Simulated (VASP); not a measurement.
Elastic constants (GPa) of a crystal from PBEsol GGA, VASP's PBE PAW potentials (set 64) run with VASP:

```
       xx     yy     zz   yz   xz   xy
--  -----  -----  -----  ---  ---  ---
xx  238.6   25.0   25.0  0.0  0.0  0.0
yy   25.0  238.6   25.0  0.0  0.0  0.0
zz   25.0   25.0  238.6  0.0  0.0  0.0
yz    0.0    0.0    0.0  5.2  0.0  0.0
xz    0.0    0.0    0.0  0.0  5.2  0.0
xy    0.0    0.0    0.0  0.0  0.0  5.2
```

Finite-difference elastic constants of metals are sensitive to mesh and smearing; shear constants can be off by tens of GPa.

Task: Work out the Voigt, Reuss and Hill moduli, Young's modulus and Poisson's ratio.

Result: All eigenvalues are positive (smallest 5.2 GPa), so this tensor meets the Born criteria. But the smallest is below the possible mesh and smearing error, so stability isn't settled, and the shear moduli, anisotropy and v_t that follow are just as uncertain. K_V = (C11+C22+C33+2(C12+C13+C23))/9 = (715.8 + 2×75.0)/9 = 96.2 GPa; G_V = (715.8 − 75.0 + 3×15.6)/15 = 45.8 GPa. From the compliances, K_R = 96.2 GPa and G_R = 8.4 GPa. Hill: K = 96.2 GPa, G = 27.1 GPa, E = 9KG/(3K+G) = 74.4 GPa, ν = (3K−2G)/(2(3K+G)) = 0.371. K/G = 3.55, above Pugh's 1.75; universal anisotropy A^U ≈ 22.

Task: With a density of 9.87 g/cm³, what are the mean sound speeds?

Result: v_l = √((K+4G/3)/ρ) = 3.66 km/s and v_t = √(G/ρ) = 1.66 km/s. The crystal is LuSe (space group Fm-3m), cubic.

The structure comes from a measured LuSe entry (Fm-3m) of the Crystallography Open Database, whose conditions weren't checked. It was relaxed first. Lu's 4f electrons were held in the core. The electron count is odd and the run is not spin-polarised, which forces a metal. VASP warned that the highest band is occupied, so more bands are needed.
